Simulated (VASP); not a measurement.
A convergence study with VASP on CsPbCl₃ (cubic perovskite): a few settings are varied, all else stays as given below, so the limit is that of these other settings. The cell's lengths are 1 % over those of the tabulated start and one atom is moved, so it is off equilibrium.

```
CsPbCl3
1.0
    5.66610     0.00000     0.00000
    0.00000     5.66610     0.00000
    0.00000     0.00000     5.66610
Cs Pb Cl
1 1 3
Direct
  0.00000   0.00000   0.00000
  0.50000   0.50000   0.50000
  0.50000   0.00000   0.50000
  0.00000   0.50000   0.50000
  0.51070   0.50000   0.00000
```

The numbers are results of PBE GGA, VASP's PBE PAW potentials (set 64) (plane waves; VASP), not measurements. The last row used: 900 eV cut-off, 4×4×4 Γ-centred mesh, Gaussian smearing of 0.050 eV, potentials Cs_sv Pb_d Cl_h.

Unless said otherwise, spin-orbit coupling is left out, though it shifts the bands of the heavy elements here. Gaps are read on the run's mesh, which can miss a band edge. Energies of different potentials or hybrids have different zeros.

```csv
setting,E (eV/atom),pressure (GPa),largest force (eV/Å),gap on the mesh (eV),plane waves
"ENCUT = 300, POTCAR Cs_sv Pb_d Cl",…,…,0.007,2.078,2176
"ENCUT = 400, POTCAR Cs_sv Pb_d Cl",-3.5057,…,0.007,2.078,3362
"ENCUT = 520, POTCAR Cs_sv Pb_d Cl",-3.5057,0.89,0.008,2.079,4945
"ENCUT = 700, POTCAR Cs_sv Pb_d Cl",-3.5059,0.93,0.008,2.079,7689
"ENCUT = 900, POTCAR Cs_sv Pb_d Cl",-3.5058,1.07,0.008,2.079,11200
"ENCUT = 300, POTCAR Cs_sv Pb Cl",-3.5179,0.57,0.008,2.073,2176
"ENCUT = 400, POTCAR Cs_sv Pb Cl",-3.5184,0.74,0.008,2.073,3362
"ENCUT = 520, POTCAR Cs_sv Pb Cl",-3.5184,0.74,0.008,2.074,4945
"ENCUT = 700, POTCAR Cs_sv Pb Cl",-3.5186,0.77,0.008,2.074,7689
"ENCUT = 900, POTCAR Cs_sv Pb Cl",-3.5185,0.84,0.008,2.074,11200
"ENCUT = 300, POTCAR Cs_sv Pb_d Cl_h",-3.5120,-0.89,0.007,2.077,2176
"ENCUT = 400, POTCAR Cs_sv Pb_d Cl_h",-3.5055,0.49,0.008,2.077,3362
"ENCUT = 520, POTCAR Cs_sv Pb_d Cl_h",-3.5059,0.87,0.008,2.076,4945
"ENCUT = 700, POTCAR Cs_sv Pb_d Cl_h",-3.5061,0.93,0.008,2.075,7689
"ENCUT = 900, POTCAR Cs_sv Pb_d Cl_h",-3.5059,1.07,0.008,2.076,11200
```

Question: What belongs in the gaps?

Answer: 
- ENCUT = 400, POTCAR Cs_sv Pb_d Cl, pressure (GPa): 0.88
- ENCUT = 300, POTCAR Cs_sv Pb_d Cl, E (eV/atom): -3.5045
- ENCUT = 300, POTCAR Cs_sv Pb_d Cl, pressure (GPa): 0.61

Left out are rungs that failed or repeat a setting and relaxations that didn't move; long series are thinned to 24 rows.

The compound is CsPbCl3 in the cubic perovskite structure, the ideal cubic form; the compound distorts at low or room temperature. The cell was not relaxed at this level, it is distorted from the ideal structure.
